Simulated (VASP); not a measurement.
Crystal: AlSi2Cl.

```xyz
4
Lattice="3.7506 0.0000 0.0000 -1.8753 3.2481 0.0000 0.0000 0.0000 5.9023" Properties=species:S:1:pos:R:3 pbc="T T T"
Al    1.8753    1.0827    1.0896
Si    0.0000    2.1654    0.4148
Si    1.8753    1.0827    3.3423
Cl    0.0000    0.0000    4.7203
```

The cell was built by a generator and needn't be a form met in nature.

```yaml
Program: VASP 6.6.1
Task: relaxation of the atoms
Functional: PBEsol
Potentials_or_basis: VASP PAW PBE potentials, release 64 (Al, Si, Cl)
Cutoff: 520 eV
k_mesh: 8 × 8 × 5
Occupations: gaussian, width 0.05 eV
Spin: no spin polarisation
```

At the start: pressure 17.9 GPa; volume 17.98 Å³/atom.

Task: Where does the relaxation end?

Result: Over 13 steps the energy falls by 135.1 meV/atom; space group P3m1 (No. 156, to 0.05 Å).

The path:
```csv
step,energy change (eV),largest force (eV/Å),pressure (GPa)
1,0.0000,1.8878,17.90
2,-0.2572,1.4918,17.14
3,-0.3873,1.1322,17.18
4,-0.3961,1.2917,17.41
5,-0.5059,0.6864,17.03
6,-0.5280,0.1923,17.01
7,-0.5322,0.1435,16.69
8,-0.5329,0.1787,16.51
9,-0.5360,0.1330,16.12
10,-0.5381,0.1184,15.48
11,-0.5400,0.0586,15.21
12,-0.5404,0.0210,15.02
13,-0.5405,0.0147,15.08
```

Final structure:
```xyz
4
Lattice="3.7506 0.0000 0.0000 -1.8753 3.2481 0.0000 0.0000 0.0000 5.9023" Properties=species:S:1:pos:R:3 pbc="T T T"
Al    1.8753    1.0827    1.2147
Si    0.0000    2.1654    0.3880
Si    1.8753    1.0827    3.5789
Cl    0.0000    0.0000    4.3856
```

Caveat: the PAW data sets were made with another functional, which shifts forces and pressure a little.

Time and hardware: the PBEsol relaxation behind this (4 atoms in its input) took 2.4 min of wall time on one MPI rank of Intel Xeon Platinum 8559C (Emerald Rapids). Launch command: `mpirun -np 1 vasp_std > vasp.out`. The host was shared with other jobs, which can slow a run.
